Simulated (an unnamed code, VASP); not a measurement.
# Two plane-wave programs on NaC8

```xyz
9
Lattice="4.9120 0.0000 0.0000 -2.4560 4.2539 0.0000 0.0000 0.0000 3.3327" Properties=species:S:1:pos:R:3 pbc="T T T"
Na    0.0000    0.0000    1.6663
C     1.2280    0.7090    0.0000
C     0.0000    2.8360    0.0000
C     3.6840    0.7090    0.0000
C     2.4560    2.8360    0.0000
C     0.0000    1.4180    0.0000
C    -1.2280    3.5450    0.0000
C     2.4560    1.4180    0.0000
C     1.2280    3.5450    0.0000
```

Alike in both runs: task relaxation of cell and atoms; functional PBE; dispersion D3(BJ); k mesh 6 × 6 × 6; occupations gaussian, width 0.1 eV; no spin polarisation.

|  | VASP | unnamed code |
| --- | --- | --- |
| version | VASP 6.6.1 | unnamed code |
| potentials or method | VASP PAW PBE potentials, release 64 (Na_pv, C) | scalar-relativistic, plane waves, PAW |
| plane-wave cutoff (eV) | 600 | 420 |
| valence electrons in the cell | 39 | 41 |

The unnamed code gave:

| Property | Result |
| --- | --- |
| gap on the k mesh at the Fermi level, each at its own relaxed structure (eV) | none |
| relaxed volume (Å³/atom) | 10.66 |
| relaxed cell length with the largest relative difference (Å) | 4.473 |
| energy change over the relaxation (meV/atom) | -250 |

Task: Estimate VASP's values.

Result: gap on the k mesh at the Fermi level, each at its own relaxed structure (eV): none; relaxed volume (Å³/atom): 10.28; relaxed cell length with the largest relative difference (Å): 4.309; energy change over the relaxation (meV/atom): -241.

A gap of «none» marks a metal or a gap that the smearing closes. The two sets of potentials don't hold the same shells in valence.

Caveats: the volume moved by over 15 % (VASP); pairwise dispersion overbinds metals, which lowers pressure and volume.

How long it took:

|  | VASP | unnamed code |
| --- | --- | --- |
| wall time | not given | 56 s |
| run on | 1 core | 1 thread |
| processor | Intel Xeon 6975P-C (Granite Rapids) | Arm Neoverse V2 |
| launch command | `mpirun -np 1 vasp_std > vasp.out` | `dft run input.yaml --threads 1 --pin off --max-ram 2048MiB --backend cpu --events-out ev --progress --plain --runs-dir out` |

Each time is that of a single run on a host shared with other jobs, which can slow it. The unnamed code's time covers its whole relaxation, of 13 steps. The unnamed code was a development build.
